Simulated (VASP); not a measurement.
Calculation: PBE GGA, VASP's PBE PAW potentials (set 64) (plane waves; VASP 6.6.1).

Input for VASP

File KPOINTS:
```
Automatic mesh
0
Gamma
9 9 9
0 0 0
```

**INCAR**
```
GGA=PE
ALGO=Normal   ! blocked Davidson
EDIFF=1E-6   ! SCF stop (eV)
ENCUT=400
ISIF=2   ! forces and stress, cell fixed
SYSTEM=K
LWAVE=F
NELM=100
SIGMA=0.1   ! width (eV)
LCHARG=F
LREAL=F
PREC=Accurate
ISMEAR=1   ! Methfessel-Paxton
LASPH=T
```

### POSCAR
```
K
1
   -2.6928000000     2.6928000000     2.6928000000
    2.6928000000    -2.6928000000     2.6928000000
    2.6928000000     2.6928000000    -2.6928000000
K
1
Direct
  0.0000000000   0.0000000000   0.0000000000
```

POTCAR, in this order: K_sv (PBE.64 set). Program: vasp_std.

Output of the run:

File OUTCAR:
```
 ion  position               nearest neighbor table
   1  0.000  0.000  0.000-
  LATTYP: Found a body centered cubic cell.
 ALAT       =     5.3856000000
 Subroutine PRICEL returns:
 Original cell was already a primitive cell.
 Subroutine GETGRP returns: Found 48 space group operations
The static configuration has the point symmetry O_h .
The dynamic configuration has the point symmetry O_h .
 Subroutine INISYM returns: Found 48 space group operations
 Subroutine IBZKPT returns following result:
 Found     35 irreducible k-points:

 Following reciprocal coordinates:
            Coordinates               Weight
  0.000000  0.000000  0.000000      1.000000
  0.111111  0.000000  0.000000     12.000000
  0.222222  0.000000  0.000000     12.000000
  0.333333  0.000000  0.000000     12.000000
  0.444444  0.000000  0.000000     12.000000
  0.111111  0.111111  0.000000     24.000000
  0.222222  0.111111 -0.000000     48.000000
  0.333333  0.111111 -0.000000     48.000000
  0.444444  0.111111  0.000000     24.000000
  0.222222  0.222222  0.000000     24.000000
  0.333333  0.222222 -0.000000     48.000000
  0.333333  0.333333  0.000000      8.000000
  0.111111  0.111111  0.111111      8.000000
  0.222222  0.111111  0.111111     24.000000
  0.333333  0.111111  0.111111     24.000000
 -0.111111  0.111111  0.111111      6.000000
  0.222222  0.222222  0.111111     24.000000
  0.333333  0.222222  0.111111     24.000000
 -0.222222  0.222222  0.111111     24.000000
 -0.333333  0.333333  0.111111     24.000000
 -0.222222  0.333333  0.111111     24.000000
 -0.444444  0.444444  0.111111     24.000000
 -0.333333  0.444444  0.111111     48.000000
 -0.444444 -0.444444  0.111111     24.000000
 -0.333333 -0.444444  0.111111     24.000000
  0.222222  0.222222  0.222222      8.000000
 -0.222222  0.222222  0.222222      6.000000
 -0.333333  0.333333  0.222222     24.000000
 -0.444444  0.444444  0.222222     24.000000
 -0.333333  0.444444  0.222222     24.000000
 -0.444444 -0.444444  0.222222     24.000000
 -0.333333  0.333333  0.333333      6.000000
 -0.444444  0.444444  0.333333     24.000000
 -0.444444 -0.444444  0.333333      8.000000
 -0.444444  0.444444  0.444444      6.000000
   k-points           NKPTS =     35   k-points in BZ     NKDIM =     35   number of bands    NBANDS=      8
   number of dos      NEDOS =    301   number of ions     NIONS =      1
   total plane-waves  NPLWV =  27000
   dimension x,y,z NGX =    30 NGY =   30 NGZ =   30
   dimension x,y,z NGXF=    60 NGYF=   60 NGZF=   60
   ions per type =               1
   PREC   = accura    normal or accurate (medium, high low for compatibility)
   ISTART =      0    job   : 0-new  1-cont  2-samecut
   ICHARG =      2    charge: 1-file 2-atom 10-const
   ISPIN  =      1    spin polarized calculation?
   LNONCOLLINEAR =      F non collinear calculations
   LSORBIT =      F    spin-orbit coupling
   INIWAV =      1    electr: 0-lowe 1-rand  2-diag
   ENCUT  =  400.0 eV  29.40 Ry    5.42 a.u.   7.61  7.61  7.61*2*pi/ulx,y,z
   NELM   =    100;   NELMIN=  2; NELMDL= -5     # of ELM steps
   EDIFF  = 0.1E-05   stopping-criterion for ELM
   LREAL  =      F    real-space projection
   NLSPLINE    = F    spline interpolate recip. space projectors
   LMAXMIX     =    2 max onsite mixed and CHGCAR
   VOSKOWN=      0    Vosko Wilk Nusair interpolation
   EDIFFG = 0.1E-04   stopping-criterion for IOM
   NSW    =      0    number of steps for IOM
   NBLOCK =      1;   KBLOCK =      1    inner block; outer block
   IBRION =     -1    ionic relax: 0-MD 1-quasi-New 2-CG
   NFREE  =      0    steps in history (QN), initial steepest desc. (CG)
...
```

### OSZICAR
```
       N       E                     dE             d eps       ncg     rms          rms(c)
DAV:   1     0.416736165586E+02    0.41674E+02   -0.33085E+03   560   0.706E+02
DAV:   2     0.368687993193E+00   -0.41305E+02   -0.41166E+02   560   0.194E+02
DAV:   3    -0.100937325208E+01   -0.13781E+01   -0.13780E+01   864   0.337E+01
DAV:   4    -0.104566272933E+01   -0.36289E-01   -0.36288E-01   904   0.417E+00
DAV:   5    -0.104666754112E+01   -0.10048E-02   -0.10048E-02   968   0.276E-01    0.186E+00
DAV:   6    -0.104696426843E+01   -0.29673E-03   -0.12421E-03   928   0.259E-01    0.115E+00
DAV:   7    -0.104738271004E+01   -0.41844E-03   -0.27048E-03   872   0.377E-01    0.527E-02
DAV:   8    -0.104745186142E+01   -0.69151E-04   -0.12086E-04   856   0.146E-01    0.158E-02
DAV:   9    -0.104746208314E+01   -0.10222E-04   -0.14128E-05   872   0.282E-02    0.462E-03
DAV:  10    -0.104746155111E+01    0.53203E-06   -0.14703E-06   800   0.113E-02
   1 F= -.10474616E+01 E0= -.10473401E+01  d E =-.364368E-03
```

File OUTCAR:
```
------------------------ aborting loop because EDIFF is reached ----------------------------------------
  FORCE on cell =-STRESS in cart. coord.  units (eV):
  Direction    XX          YY          ZZ          XY          YZ          ZX
  --------------------------------------------------------------------------------------
  Total       -0.0948167     -0.0948167     -0.0948167      0.0000000     -0.0000000      0.0000000
  in kB       -1.9450165     -1.9450165     -1.9450165      0.0000000     -0.0000000      0.0000000
  external PRESSURE =      -1.9450165 kB  Pullay stress =       0.0000000 kB
  volume of cell :       78.10
      direct lattice vectors                 reciprocal lattice vectors
    -2.692800000  2.692800000  2.692800000     0.000000000  0.185680333  0.185680333
     2.692800000 -2.692800000  2.692800000     0.185680333  0.000000000  0.185680333
     2.692800000  2.692800000 -2.692800000     0.185680333  0.185680333  0.000000000
 POSITION                                       TOTAL-FORCE (eV/Angst)
 -----------------------------------------------------------------------------------
      0.00000      0.00000      0.00000        -0.000000     -0.000000     -0.000000
 -----------------------------------------------------------------------------------
    total drift:                               -0.000000     -0.000000      0.000000
  FREE ENERGIE OF THE ION-ELECTRON SYSTEM (eV)
  ---------------------------------------------------
  free  energy   TOTEN  =        -1.0474615511 eV

  energy  without entropy=       -1.0470971836  energy(sigma->0) =       -1.04734010
```
(Selected blocks of OUTCAR.)

**OUTCAR**
```
 val. band max:       -0.3048313138   @ k =  -0.3333   0.4444   0.1111

 cond. band min:      -0.1968315330   @ k =   0.4444   0.0000   0.0000


 Fermi energy:        -0.2508003487

 k-point     1 :       0.0000    0.0000    0.0000
  band No.  band energies     occupation
      1     -32.4185      2.00000
      2     -15.8711      2.00000
      3     -15.8711      2.00000
      4     -15.8711      2.00000
      5      -2.3191      2.00000
      6       3.9861      0.00000
      7       3.9861      0.00000
      8       3.9861      0.00000

 k-point     2 :       0.1111    0.0000    0.0000
  band No.  band energies     occupation
      1     -32.4181      2.00000
      2     -15.8775      2.00000
      3     -15.8733      2.00000
      4     -15.8711      2.00000
      5      -2.1732      2.00000
      6       3.7326      0.00000
      7       3.8002      0.00000
      8       4.0985      0.00000

 k-point     3 :       0.2222    0.0000    0.0000
  band No.  band energies     occupation
      1     -32.4172      2.00000
      2     -15.8937      2.00000
      3     -15.8788      2.00000
      4     -15.8710      2.00000
      5      -1.7457      2.00000
      6       2.8931      0.00000
      7       3.4273      0.00000
      8       4.4309      0.00000

 k-point     4 :       0.3333    0.0000    0.0000
  band No.  band energies     occupation
      1     -32.4162      2.00000
      2     -15.9119      2.00000
      3     -15.8851      2.00000
      4     -15.8710      2.00000
      5      -1.0681      2.00000
      6       1.8717      0.00000
      7       3.0992      0.00000
      8       4.6831      0.00000

 k-point     5 :       0.4444    0.0000    0.0000
  band No.  band energies     occupation
      1     -32.4155      2.00000
      2     -15.9237      2.00000
      3     -15.8891      2.00000
      4     -15.8709      2.00000
      5      -0.1968      0.21778
      6       0.8309     -0.00000
      7       2.9183      0.00000
...
```

The compound is K in the bcc structure. The cell was not relaxed at this level.
